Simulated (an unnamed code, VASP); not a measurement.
# TlCuS3: VASP beside the unnamed code

```
Tl Cu S
1.0
     4.69703    0.00000    0.00000
     0.00000    4.69703    0.00000
     0.00000    0.00000    4.69703
Tl Cu S
1 1 3
Direct
  0.50000 0.50000 0.50000
  0.00000 0.00000 0.00000
  0.50000 0.00000 0.00000
  0.00000 0.50000 0.00000
  0.00000 0.00000 0.50000
```

The cell was built by a generator and needn't be a form met in nature.

Alike in both runs: task single point; functional PBE; k mesh 8 × 8 × 8; occupations gaussian, width 0.1 eV; no spin polarisation.

|  | VASP | unnamed code |
| --- | --- | --- |
| version | VASP 6.6.1 | unnamed code |
| potentials or method | VASP PAW PBE potentials, release 64 (Tl_d, Cu, S) | scalar-relativistic, plane waves, PAW |
| plane-wave cutoff (eV) | 520 | 420 |
| valence electrons in the cell | 42 | 50 |

|  | VASP | unnamed code | unnamed code less VASP |
| --- | --- | --- | --- |
| gap on the k mesh at the Fermi level (eV) | none | none | - |
| pressure (GPa) | 0.0 | 0.0 | -0.01 |

A gap of «none» marks a metal or a gap that the smearing closes. The two sets of potentials don't hold the same shells in valence.

Caveats: the run has no spin polarisation. Spin-orbit coupling is left out, which matters for the levels of Tl. With open d or f shells a metallic result of PBE can be an artefact of self-interaction; +U or a hybrid may open a gap.

Run times:

- unnamed code: 2.9 s of wall time on 1 thread of an AMD EPYC 9R45 (Zen 5), started by `dft run input.yaml --threads 1 --pin off --max-ram 2048MiB --backend cpu --events-out ev --progress --plain --runs-dir out`.

Each time is that of a single run on a host shared with other jobs, which can slow it. A run may also have computed things that aren't shown. The unnamed code was a development build.
